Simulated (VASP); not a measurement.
Data:

```
CELL_PARAMETERS angstrom
      1.87766    -3.19321     0.00000
      1.87766     3.19321     0.00000
      0.00000     0.00000     5.90531
ATOMIC_POSITIONS crystal
  Sn 0.00000 0.00000 0.00000
  S  0.33333 0.66667 0.25000
  S  0.68802 0.35469 0.75000
```

The numbers are results of PBE GGA, VASP's PBE PAW potentials (set 64) (plane waves; VASP 6.6.1), not measurements. Numerical set-up: 400 eV cut-off, 6×6×4 Γ-centred mesh, Gaussian smearing of 0.050 eV, potentials Sn_d S.

**Question.** Give the stress tensor in GPa (positive for a compressed cell).

**Answer.** 
```
-1.03  -0.01   0.99
-0.01   0.42   0.05
 0.99   0.05   0.86
```
The pressure is its mean diagonal, 0.08 GPa.

The compound is SnS2 in the 1T layered structure. The cell was not relaxed at this level, atoms are displaced from their ideal sites.
